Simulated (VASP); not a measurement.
Input of a VASP 6.6.1 run:

Contents of INCAR:

```
SYSTEM = In2SeS
PREC = Accurate ; ENCUT = 520
EDIFF = 1E-6 ; ISMEAR = 0
SIGMA = 0.04 ; LREAL = .FALSE.
LASPH = .TRUE. ; NELM = 100
ALGO = Fast ; ISIF = 2
LWAVE = .FALSE. ; LCHARG = .FALSE.
LDIPOL = .TRUE. ; IDIPOL = 3
DIPOL = 0.5 0.5 0.501 ; GGA = PS
NBANDS = 48
```

File KPOINTS:

```
Automatic mesh
0
G
  12 12 1
  0 0 0
```

File POSCAR:

```
In2SeS
1.0
    3.8924619657      0.0000000000      0.0000000000
   -1.9462309829      3.3709709455      0.0000000000
    0.0000000000      0.0000000000     28.7600000000
Se In S
2 4 2
Direct
    0.6666666667      0.3333333333      0.2678302487
    0.6666666667      0.3333333333      0.4563511750
    0.3333333333      0.6666666667      0.3142505151
    0.3333333333      0.6666666667      0.4100597258
    0.3333333333      0.6666666667      0.5925024624
    0.3333333333      0.6666666667      0.6887928195
    0.0000000000      0.0000000000      0.5524540917
    0.0000000000      0.0000000000      0.7288855263
```

Potentials or basis: VASP PAW PBE potentials, release 64 (Se, In_d, S).

Run with:

```bash
$ cat potpaw_PBE.64/Se/POTCAR potpaw_PBE.64/In_d/POTCAR potpaw_PBE.64/S/POTCAR > POTCAR
$ mpirun -np 1 vasp_std > vasp.out
```

(1) Estimate the largest force.

(2) Estimate the band gap on the k mesh.

## Answers

(1) 0.066 eV/Å.

(2) 1.17 eV, indirect (least direct gap 1.24 eV).

Caveat: the PAW data sets were made with another functional, which shifts forces and pressure a little; spin-orbit coupling is left out, which moves the levels of the heavy elements.

The PBEsol single point behind this (8 atoms in its input) needed 7.8 min on one MPI rank of Intel Xeon 6975P-C (Granite Rapids). The host was shared, so the time is rough.
